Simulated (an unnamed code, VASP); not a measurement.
# NaTaS3: VASP beside the unnamed code, part 2 of 2

Wanted: the spread between two codes on one cell, functional and k mesh. The cell is generated by rule, not measured, and may not be a known phase. The cell is taken from a series of runs on this material, whose earlier steps may have relaxed, scaled, displaced or heated it; both programs get it as it stands.

VASP 6.6.1 and the unnamed code.

So far: Starting point; the unnamed code: relaxation of cell and atoms, PBE.

### Step 3. VASP: relaxation of cell and atoms, PBE

Level of this step: PBE; plane waves and PAW (Na_pv, Ta_pv, S); invented cell (VASP).

The same cell, functional, mesh and smearing now go to VASP, with its own data sets.

Lines of VASP's logs that name or quote its potential files are left out.

Input file INCAR:

```
SYSTEM = NaTaS3
PREC = Accurate
ENCUT = 500
EDIFF = 1E-07
NELM = 120
ISMEAR = 1
SIGMA = 0.2
LREAL = .FALSE.
ALGO = Normal
GGA = PE
NBANDS = 46
LASPH = .TRUE.
LORBIT = 11
LWAVE = .FALSE.
LCHARG = .FALSE.
ISIF = 3
IBRION = 2
NSW = 80
EDIFFG = -0.005
GGA_COMPAT = .FALSE.
NELMIN = 4
KPAR = 2
```

Input file POSCAR:

```
NaTaS3
1.0
    4.8341710000      4.8341710000      0.0000000000
    4.8341710000      0.0000000000      4.8341710000
    4.8341710000      0.0000000000     -4.8341710000
Na Ta S
2 2 6
Direct
    0.0000000000      0.0000000000      0.0000000000
    0.0000000000      0.5000000000      0.5000000000
    0.5000000000      0.2500000000      0.7500000000
    0.5000000000      0.7500000000      0.2500000000
    0.5000000000      0.0020686070      0.9979313930
    0.5000000000      0.4979313930      0.5020686070
    0.9917255720      0.5041372140      0.0041372140
    0.0082744280      0.9958627860      0.4958627860
    0.5000000000      0.0020686070      0.5020686070
    0.5000000000      0.4979313930      0.9979313930
```

Input file KPOINTS:

```
Automatic mesh
0
Gamma
8 8 8
0 0 0
```

PAW data sets: Na_pv, Ta_pv and S (PBE family, release 64).

Run with:

```sh
mpirun -np 2 vasp_std
```

Numbers of over 12 decimals in the logs are rounded to 6 here.

The program printed:

```text
[banner, memory and clock lines left out]
running    2 mpi-ranks, on    1 nodes
 distrk:  each k-point on    1 cores,    2 groups
 distr:  one band on    1 cores,    1 groups

 POSCAR found type information on POSCAR NaTaS
 POSCAR found :  3 types and      10 ions
 LDA part: xc-table for (Slater+PW92), standard interpolation
 POSCAR, INCAR and KPOINTS ok, starting setup
 FFT: planning ... GRIDC
 FFT: planning ... GRID_SOFT
 FFT: planning ... GRID
 WAVECAR not read
 entering main loop
       N       E                     dE             d eps       ncg     rms          rms(c)
DAV:   1     0.644135552371E+03    0.64414E+03   -0.34136E+04  5780   0.147E+03
DAV:   2     0.170012117953E+01   -0.64244E+03   -0.62025E+03  6108   0.377E+02
DAV:   3    -0.628907761121E+02   -0.64591E+02   -0.62976E+02  6512   0.121E+02
DAV:   4    -0.657519420184E+02   -0.28612E+01   -0.28265E+01  6664   0.260E+01
DAV:   5    -0.658514390920E+02   -0.99497E-01   -0.99240E-01  7420   0.501E+00    0.269E+01
DAV:   6    -0.598191158643E+02    0.60323E+01   -0.22630E+01  6174   0.181E+01    0.135E+01
DAV:   7    -0.595610567993E+02    0.25806E+00   -0.21141E+00  6102   0.603E+00    0.854E+00
DAV:   8    -0.594680504684E+02    0.93006E-01   -0.67323E-01  6722   0.369E+00    0.112E+00
DAV:   9    -0.594374326522E+02    0.30618E-01   -0.12806E-01  6176   0.157E+00    0.374E-01
DAV:  10    -0.594372233198E+02    0.20933E-03   -0.85363E-03  6480   0.435E-01    0.221E-01
DAV:  11    -0.594376727537E+02   -0.44943E-03   -0.28546E-03  6474   0.239E-01    0.138E-01
DAV:  12    -0.594373220108E+02    0.35074E-03   -0.18676E-03  6450   0.174E-01    0.679E-02
DAV:  13    -0.594373260308E+02   -0.40200E-05   -0.13768E-04  6342   0.610E-02    0.454E-02
DAV:  14    -0.594373228237E+02    0.32071E-05   -0.22547E-04  6318   0.596E-02    0.225E-02
DAV:  15    -0.594373082708E+02    0.14553E-04   -0.43423E-05  6056   0.277E-02    0.316E-03
DAV:  16    -0.594373084562E+02   -0.18534E-06   -0.30598E-06  6730   0.664E-03    0.146E-03
DAV:  17    -0.594373084597E+02   -0.34879E-08   -0.94780E-08  4270   0.172E-03
   1 F= -.59437308E+02 E0= -.59438582E+02  d E =-.594373E+02
[...]
2 F= -.59437521E+02 E0= -.59439070E+02  d E =-.212777E-03
[...]
3 F= -.59437683E+02 E0= -.59439654E+02  d E =-.374624E-03
[...]
4 F= -.59437813E+02 E0= -.59440114E+02  d E =-.130280E-03
[...]
5 F= -.59437816E+02 E0= -.59440164E+02  d E =-.133273E-03
 curvature:  -1.13 expect dE=-0.286E-04 dE for cont linesearch -0.938E-07
 trial: gam= 0.19444 g(F)=  0.214E-04 g(S)=  0.392E-05 ort = 0.453E-05 (trialstep = 0.137E+01)
 search vector abs. value=  0.365E-04
 bond charge predicted
       N       E                     dE             d eps       ncg     rms          rms(c)
DAV:   1    -0.594378572126E+02   -0.40835E-04   -0.44991E-03  5584   0.320E-01    0.691E-02
DAV:   2    -0.594378377850E+02    0.19428E-04   -0.25550E-04  6304   0.953E-02    0.326E-02
DAV:   3    -0.594378284945E+02    0.92904E-05   -0.26058E-05  6284   0.320E-02    0.179E-02
DAV:   4    -0.594378246914E+02    0.38032E-05   -0.10918E-05  6388   0.192E-02    0.863E-03
DAV:   5    -0.594378238902E+02    0.80114E-06   -0.15225E-06  6486   0.733E-03    0.530E-03
DAV:   6    -0.594378234019E+02    0.48835E-06   -0.14363E-07  3926   0.198E-03    0.263E-03
DAV:   7    -0.594378230070E+02    0.39488E-06   -0.58978E-08  3320   0.140E-03    0.612E-04
DAV:   8    -0.594378229378E+02    0.69253E-07   -0.15006E-08  3326   0.826E-04
   6 F= -.59437823E+02 E0= -.59440259E+02  d E =-.658117E-05
 trial-energy change:   -0.000007  1 .order   -0.000007   -0.000036    0.000021
 step:   0.8320(harm=  0.8634)  dis= 0.00050  next Energy=   -59.437827 (dE=-0.107E-04)
 reached required accuracy - stopping structural energy minimisation
```

Parts of OUTCAR (step 3):

```text
ion  position               nearest neighbor table
   1  0.000  0.000  0.000-
   2  0.000  0.500  0.500-
   3  0.500  0.250  0.750-   5 2.40   6 2.40   9 2.40  10 2.40   8 2.46   7 2.46
   4  0.500  0.750  0.250-   7 2.38   8 2.38   5 2.44   6 2.44   9 2.44  10 2.44
   5  0.500  0.002  0.998-   3 2.40   4 2.44
   6  0.500  0.498  0.502-   3 2.40   4 2.44
   7  0.992  0.504  0.004-   4 2.38   3 2.46
   8  0.008  0.996  0.496-   4 2.38   3 2.46
   9  0.500  0.002  0.502-   3 2.40   4 2.44
  10  0.500  0.498  0.998-   3 2.40   4 2.44

  LATTYP: Found a face centered cubic cell.
 ALAT       =     9.6683420000

 Subroutine GETGRP returns: Found 16 space group operations
 (whereof  8 operations were pure point group operations)

The static configuration has the point symmetry D_2d.
 The point group associated with its full space group is D_4h.

 Found     59 irreducible k-points:

   k-points           NKPTS =     59   k-points in BZ     NKDIM =     59   number of bands    NBANDS=     46

   dimension x,y,z NGX =    50 NGY =   50 NGZ =   50
   dimension x,y,z NGXF=   100 NGYF=  100 NGZF=  100

   ENCUT  =  500.0 eV  36.75 Ry    6.06 a.u.  12.46 12.46 12.46*2*pi/ulx,y,z

   NELECT =      72.0000    total number of electrons

 k-points in reciprocal lattice and weights: Automatic mesh
   0.00000000  0.00000000  0.00000000       0.002
   0.12500000  0.00000000  0.00000000       0.004
   0.12500000  0.12500000  0.12500000       0.008
   0.25000000  0.00000000  0.00000000       0.004
   0.25000000  0.25000000  0.25000000       0.008
   0.37500000  0.00000000  0.00000000       0.004
   0.37500000  0.37500000  0.37500000       0.008
   0.50000000  0.00000000  0.00000000       0.002
   0.50000000  0.50000000  0.50000000       0.004
[...]
-0.25000000  0.25000000  0.25000000       0.008
   0.25000000  0.50000000  0.50000000       0.004

 average (electrostatic) potential at core
       1 -46.8150       2 -46.8150       3 -40.9350       4 -40.9372       5 -87.9853
       6 -87.9853       7 -87.9841       8 -87.9841       9 -87.9853      10 -87.9853

 E-fermi :   3.0336

 k-point     1 :       0.0000    0.0000    0.0000
  band No.  band energies     occupation
    ...
     32       2.3879      2.00005
     33       2.3879      2.00005
     34       2.4866      2.00076
     35       2.4866      2.00076
     36       2.5454      2.00300
     37       3.1500      0.17646
     38       3.2053     -0.00704
     39       3.2053     -0.00704
     40       5.0035     -0.00000
     41       5.0185     -0.00000
    ...

 k-point     2 :       0.1250    0.0000    0.0000
  band No.  band energies     occupation
    ...
     32       2.2097      2.00000
     33       2.2097      2.00000
     34       2.5533      2.00355
     35       2.8829      1.95448
     36       2.8829      1.95448
     37       3.1462      0.19469
     38       3.3572     -0.04450
     39       3.3572     -0.04450
     40       5.0252     -0.00000
     41       5.5004     -0.00000
    ...

 k-point     3 :       0.1250    0.1250    0.1250
  band No.  band energies     occupation
    ...
     32       2.2094      2.00000
     33       2.2101      2.00000
     34       2.4937      2.00091
     35       2.8907      1.92965
     36       2.9456      1.67123
     37       3.2024     -0.00077
     38       3.2934     -0.06939
     39       3.3536     -0.04615
     40       5.0137     -0.00000
     41       5.5052     -0.00000
    ...

  Total       -0.0226731     -0.0014197     -0.0226731      0.0000000     -0.0000000      0.0000000
  in kB       -0.1606567     -0.0100600     -0.1606567      0.0000000     -0.0000000      0.0000000
  external PRESSURE =      -0.1104578 kB  Pullay stress =       0.0000000 kB

  energy-cutoff  :      500.00
  volume of cell :      226.11
      direct lattice vectors                 reciprocal lattice vectors
     4.833801474  4.838551761  0.000000000     0.000000000  0.206673412 -0.000000000
     4.833801474 -0.000000000  4.833801474     0.103438257 -0.103336706  0.103438257
     4.833801474 -0.000000000 -4.833801474     0.103438257 -0.103336706 -0.103438257

 POSITION                                       TOTAL-FORCE (eV/Angst)
 -----------------------------------------------------------------------------------
      0.00000     -0.00000      0.00000         0.000000      0.000000      0.000000
      9.66760      4.83855      0.00000         0.000000      0.000000      0.000000
      7.25070      2.41928     -2.41690         0.000000      0.000000      0.000000
      7.25070      2.41928      2.41690         0.000000      0.000000      0.000000
      7.25070      2.41928     -4.80966         0.000000     -0.000000     -0.004762
      7.25070      2.41928     -0.02414         0.000000      0.000000      0.004762
      7.25070      4.79058      2.41690        -0.000000     -0.004188      0.000000
      7.25070      0.04798      2.41690         0.000000      0.004188      0.000000
      4.85795      2.41928     -2.41690        -0.004762      0.000000      0.000000
      9.64346      2.41928     -2.41690         0.004762     -0.000000      0.000000
 -----------------------------------------------------------------------------------
    total drift:                                0.000000      0.000000     -0.000000

  FREE ENERGIE OF THE ION-ELECTRON SYSTEM (eV)
  ---------------------------------------------------
  free  energy   TOTEN  =       -59.4378229378 eV

  energy  without entropy=      -59.4451296275  energy(sigma->0) =      -59.44025850

 reached required accuracy - stopping structural energy minimisation

 total charge
# of ion       s       p       d       tot
------------------------------------------
    1        0.020   5.957   0.000   5.978
    2        0.020   5.957   0.000   5.978
    3        0.307   6.216   2.187   8.710
    4        0.307   6.215   2.187   8.709
    5        1.334   2.429   0.000   3.763
    6        1.334   2.429   0.000   3.763
    7        1.334   2.430   0.000   3.763
    8        1.334   2.430   0.000   3.763
    9        1.334   2.429   0.000   3.763
   10        1.334   2.429   0.000   3.763
--------------------------------------------------
tot          8.657  38.922   4.374  51.953

[... 3 further parts left out ...]
```

CONTCAR:

```
NaTaS3
   1.00000000000000
     4.8338014735463704    4.8385517613064239    0.0000000000000000
     4.8338014735463704   -0.0000000000000000    4.8338014735463704
     4.8338014735463704   -0.0000000000000000   -4.8338014735463704
  Na              Ta              S
     2     2     6
Direct
     0.0000000000000000    0.0000000000000000    0.0000000000000000
     1.0000000000000000    0.5000000000000000    0.5000000000000000
     0.5000000000000000    0.2500000000000000    0.7500000000000000
     0.5000000000000000    0.7500000000000000    0.2500000000000000
     0.5000000000000000    0.0024973752438708    0.9975026247561292
     0.5000000000000000    0.4975026247561292    0.5024973752438708
     0.9900846402123877    0.5049576798938026    0.0049576798938026
     0.0099153597876122    0.9950423201061974    0.4950423201061974
     0.5000000000000000    0.0024973752438708    0.5024973752438708
     0.5000000000000000    0.4975026247561292    0.9975026247561292
```

The run keeps the 16 symmetry operations of its start, so it cannot find a distortion of lower symmetry.

### Step 4. Differences

Known differences besides the potentials themselves: the data sets hold 80 valence electrons in the unnamed code (on its PAW soft_1 files) and 72 in VASP; the cutoff is 420 eV in the unnamed code and 500 eV in VASP; the unnamed code adds a Pulay correction to the stress that steers its cell, VASP none. Total energies have different zeros and are not compared.

Compared:

```csv
quantity,unnamed code,VASP,difference
volume (Å³),226.13,226.11,+0.01 %
"edge a after relaxation, in the typed setting (Å)",6.840,6.839,+0.01 %
"edge b after relaxation, in the typed setting (Å)",6.836,6.836,+0.00 %
```

### Step 5. What came out

| Item | Value |
| --- | --- |
| difference in volume (relaxation of cell and atoms, PBE) | 0.0078 % |

In words: The difference in volume is 0.0078 % (relaxation of cell and atoms, PBE), within the 1.2 % picked in this series as the mark of a large difference, as far as the stopping tolerances let one tell. The data sets hold unlike numbers of valence electrons (80 in the unnamed code and 72 in VASP), so part of the differences may come from the potentials. Such differences can come from data sets, numerical settings and the points named under the comparisons, not from the functional's error against experiment.

[Lines on the potential files, build, host, timing and source positions are cut from VASP's logs without a mark.]

[Logs are printed without paths, hosts, clocks, repeated set-up lines and the standing remarks that a program may print on its own settings, such as how far it seeks lower states.]

[Hosts, paths, dates, database ids (printed as entryN), source tags and the programs' standing remarks are cut or masked in the printed files.]

[VASP runs that did not converge can be left out without a line of their own.]
